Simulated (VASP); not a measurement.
VASP input:

INCAR:
```
SYSTEM = PbI2
PREC = Accurate
ENCUT = 400
EDIFF = 1E-6
NELM = 100
ALGO = Normal
LREAL = .FALSE.
LASPH = .TRUE.
ISMEAR = 0
SIGMA = 0.05
GGA = PE
LMAXMIX = 4
LWAVE = .FALSE.
LCHARG = .FALSE.
ISIF = 2
ISPIN = 2
MAGMOM = 1.0 1.0 1.0 1.0
```

**KPOINTS**
```
Automatic mesh
0
Gamma
4 4 3
0 0 0
```

**POSCAR**
```
PbI2
1
    2.3256000000    -4.0280580000     0.0000000000
    2.3256000000     4.0280580000     0.0000000000
    0.0000000000     0.0000000000     7.1196000000
Pb I
1 2
Direct
  0.0000000000   0.0000000000   0.0000000000
  0.3333330000   0.6666670000   0.2680000000
  0.6666670000   0.3333330000   0.7320000000
```

POTCAR, in this order: Pb_d I (PBE.64 set). Program: vasp_std.

Q: One choice in this input is risky. Which, and does it do harm here?

A: The risk: MAGMOM holds more values than there are atoms. Here it does no harm: the run (PBE GGA, plane waves, VASP's PBE PAW potentials (set 64)) converges to the same energy and pressure as with the safe setting.
OSZICAR:
```
       N       E                     dE             d eps       ncg     rms          rms(c)
DAV:   1     0.212541577854E+03    0.21254E+03   -0.99117E+03   720   0.975E+02
DAV:   2     0.992930232135E+01   -0.20261E+03   -0.19597E+03   848   0.276E+02
DAV:   3    -0.780355450091E+01   -0.17733E+02   -0.17572E+02   912   0.907E+01
DAV:   4    -0.839007121344E+01   -0.58652E+00   -0.58617E+00   984   0.219E+01
DAV:   5    -0.840157476461E+01   -0.11504E-01   -0.11503E-01   936   0.237E+00    0.626E+00
DAV:   6    -0.847790914993E+01   -0.76334E-01   -0.95190E-01   832   0.539E+00    0.302E+00
DAV:   7    -0.856912132412E+01   -0.91212E-01   -0.18214E-01   824   0.253E+00    0.187E+00
DAV:   8    -0.858352511123E+01   -0.14404E-01   -0.33594E-02   820   0.954E-01    0.104E+00
DAV:   9    -0.858548920900E+01   -0.19641E-02   -0.48936E-03   836   0.547E-01    0.358E-01
DAV:  10    -0.858680882368E+01   -0.13196E-02   -0.14759E-03   804   0.297E-01    0.873E-02
DAV:  11    -0.858698667323E+01   -0.17785E-03   -0.14893E-04   832   0.822E-02    0.441E-02
DAV:  12    -0.858704172729E+01   -0.55054E-04   -0.36412E-05   808   0.394E-02    0.294E-02
DAV:  13    -0.858707300718E+01   -0.31280E-04   -0.33320E-05   800   0.328E-02    0.843E-03
DAV:  14    -0.858707544824E+01   -0.24411E-05   -0.46107E-06   864   0.165E-02    0.359E-03
DAV:  15    -0.858707568807E+01   -0.23983E-06   -0.29617E-07   532   0.479E-03
   1 F= -.85870757E+01 E0= -.85870757E+01  d E =-.146273E-15  mag=     0.0000
```

The compound is PbI2 in the 1T layered structure. The cell was not relaxed at this level.
